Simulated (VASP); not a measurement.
These are PBEsol GGA, VASP's PBE PAW potentials (set 64) (plane waves; VASP 6.6.1) values and carry that method's errors.

A VASP calculation is set up with these files.

INCAR:
```
# general
SYSTEM =TaCo3
PREC   =Accurate
ENCUT  =300
LREAL  =F
LASPH  =T

# electronic loop
EDIFF  =1E-6
NELM   =100
ALGO   =Normal
LMAXMIX=6   # l cut-off of mixed one-centre charges

# smearing
ISMEAR =-1   # Fermi-Dirac
SIGMA  =0.1

# functional
GGA    =PS   # PBEsol

# spin
ISPIN  =2

# ions
ISIF   =2   # forces and stress, cell fixed

# output
LWAVE  =F
LCHARG =F
LORBIT =11   # lm-projected
```

### KPOINTS
```
Automatic mesh
0
Gamma
9 9 9
0 0 0
```

File POSCAR:
```
TaCo3
1
    3.5397600000     0.0000000000     0.0000000000
    0.0000000000     3.5397600000     0.0000000000
    0.0000000000     0.0000000000     3.5397600000
Ta Co
1 3
Direct
  0.0000000000   0.0000000000   0.0000000000
  0.0000000000   0.5000000000   0.5000000000
  0.5000000000   0.0000000000   0.5000000000
  0.5000000000   0.5000000000   0.0000000000
```

POTCAR, in this order: Ta_pv Co (PBE.64 set). Program: vasp_std. The INCAR's line for the spin-polarised start is left out here.

The run wrote:

### OSZICAR
```
       N       E                     dE             d eps       ncg     rms          rms(c)
DAV:   1     0.215687557335E+03    0.21569E+03   -0.12535E+04  3960   0.115E+03
DAV:   2    -0.263611876897E+02   -0.24205E+03   -0.23010E+03  3964   0.312E+02
DAV:   3    -0.388097462897E+02   -0.12449E+02   -0.11771E+02  4312   0.824E+01
DAV:   4    -0.391061179508E+02   -0.29637E+00   -0.29482E+00  4212   0.126E+01
DAV:   5    -0.391152800234E+02   -0.91621E-02   -0.91609E-02  5136   0.207E+00    0.342E+01
DAV:   6    -0.465493239622E+02   -0.74340E+01   -0.54980E+01  4632   0.107E+02    0.255E+01
DAV:   7    -0.372296535346E+02    0.93197E+01   -0.41812E+01  4812   0.677E+01    0.108E+01
DAV:   8    -0.369301970584E+02    0.29946E+00   -0.16735E+00  4472   0.117E+01    0.331E+00
DAV:   9    -0.368966313269E+02    0.33566E-01   -0.11292E-01  4908   0.355E+00    0.148E+00
DAV:  10    -0.368928849821E+02    0.37463E-02   -0.12088E-02  5236   0.899E-01    0.780E-01
DAV:  11    -0.368928271497E+02    0.57832E-04   -0.43258E-03  5188   0.784E-01    0.187E-01
DAV:  12    -0.368932284593E+02   -0.40131E-03   -0.53900E-04  4804   0.214E-01    0.137E-01
DAV:  13    -0.368932586109E+02   -0.30152E-04   -0.55033E-05  5508   0.832E-02    0.763E-02
DAV:  14    -0.368933067727E+02   -0.48162E-04   -0.80687E-05  4960   0.107E-01    0.521E-02
DAV:  15    -0.368933276240E+02   -0.20851E-04   -0.46238E-05  5148   0.772E-02    0.244E-02
DAV:  16    -0.368933336204E+02   -0.59964E-05   -0.12839E-05  4948   0.400E-02    0.116E-02
DAV:  17    -0.368933352506E+02   -0.16302E-05   -0.83353E-06  4296   0.347E-02    0.264E-03
DAV:  18    -0.368933357021E+02   -0.45146E-06   -0.83393E-07  2220   0.768E-03
   1 F= -.36893336E+02 E0= -.36832184E+02  d E =-.122302E+00  mag=     0.0001
```

**OUTCAR**
```
------------------------ aborting loop because EDIFF is reached ----------------------------------------
  FORCE on cell =-STRESS in cart. coord.  units (eV):
  Direction    XX          YY          ZZ          XY          YZ          ZX
  --------------------------------------------------------------------------------------
  Total        3.3144068      3.3144068      3.3144068      0.0000000      0.0000000      0.0000000
  in kB      119.7277825    119.7277825    119.7277825      0.0000000      0.0000000      0.0000000
  external PRESSURE =     119.7277825 kB  Pullay stress =       0.0000000 kB
  volume of cell :       44.35
      direct lattice vectors                 reciprocal lattice vectors
     3.539760000  0.000000000  0.000000000     0.282505029  0.000000000  0.000000000
     0.000000000  3.539760000  0.000000000     0.000000000  0.282505029  0.000000000
     0.000000000  0.000000000  3.539760000     0.000000000  0.000000000  0.282505029
 POSITION                                       TOTAL-FORCE (eV/Angst)
 -----------------------------------------------------------------------------------
      0.00000      0.00000      0.00000         0.000000      0.000000      0.000000
      0.00000      1.76988      1.76988         0.000000      0.000000      0.000000
      1.76988      0.00000      1.76988         0.000000      0.000000      0.000000
      1.76988      1.76988      0.00000         0.000000      0.000000      0.000000
 -----------------------------------------------------------------------------------
    total drift:                               -0.000000     -0.000000      0.000000
  FREE ENERGIE OF THE ION-ELECTRON SYSTEM (eV)
  ---------------------------------------------------
  free  energy   TOTEN  =       -36.8933357021 eV

  energy  without entropy=      -36.7710332644  energy(sigma->0) =      -36.83218448

 total charge

# of ion       s       p       d       tot
------------------------------------------
    1        0.433   6.252   2.465   9.150
    2        0.540   0.611   7.412   8.562
    3        0.540   0.611   7.412   8.562
    4        0.540   0.611   7.412   8.562
--------------------------------------------------
tot          2.053   8.084  24.700  34.837

 magnetization (x)

# of ion       s       p       d       tot
------------------------------------------
    1       -0.000  -0.000  -0.000  -0.000
    2       -0.000  -0.000   0.000   0.000
    3       -0.000  -0.000   0.000   0.000
    4       -0.000  -0.000   0.000   0.000
--------------------------------------------------
tot         -0.000  -0.000   0.001   0.001
```
(Selected blocks of OUTCAR.)

### OUTCAR
```
 val. band max:       10.0070252449   @ k =   0.4444   0.4444   0.2222

 cond. band min:      10.0439970868   @ k =   0.3333   0.3333   0.1111


 Fermi energy:        10.0227824182

 spin component 1

 k-point     1 :       0.0000    0.0000    0.0000
  band No.  band energies     occupation
      1     -24.0444      1.00000
      2     -24.0444      1.00000
      3     -24.0444      1.00000
      4       0.7910      1.00000
      5       4.3312      1.00000
      6       4.3312      1.00000
      7       5.7151      1.00000
      8       5.7151      1.00000
      9       5.7151      1.00000
     10       5.7278      1.00000
     11       8.3495      1.00000
     12       8.3495      1.00000
     13       8.3495      1.00000
     14       9.7645      0.92973
     15       9.7645      0.92973
     16      10.2604      0.08498
     17      10.5898      0.00344
     18      10.5898      0.00344
     19      10.5898      0.00344
     20      12.8840      0.00000
     21      12.8840      0.00000
     22      13.2913      0.00000
     23      13.2913      0.00000
     24      13.2913      0.00000
     25      14.8931      0.00000
     26      14.8931      0.00000
     27      14.8931      0.00000
     28      21.3685      0.00000

 k-point     2 :       0.1111    0.0000    0.0000
  band No.  band energies     occupation
      1     -24.0610      1.00000
      2     -24.0452      1.00000
      3     -24.0452      1.00000
      4       0.9860      1.00000
      5       4.4447      1.00000
      6       4.4615      1.00000
      7       5.7865      1.00000
      8       5.7918      1.00000
      9       5.8059      1.00000
     10       5.8059      1.00000
     11       8.2640      1.00000
     12       8.4088      1.00000
     13       8.4088      1.00000
     14       9.6904      0.96523
     15       9.7786      0.91993
     16      10.1865      0.16287
     17      10.2826      0.06927
     18      10.2826      0.06927
...
```

At this cut-off the stress carries a Pulay error, which pulls relaxed volumes low. The run has a spin-polarised start. Unless said otherwise, spin-orbit coupling is left out, though it shifts the bands of the heavy elements here.

The structure comes from a computed database's TaCo3 entry, with its cell rescaled; how it stands against other phases isn't given here. The cell was not relaxed at this level and is compressed (about 12 GPa), so the vanishing moment holds for this volume and needn't hold at equilibrium.
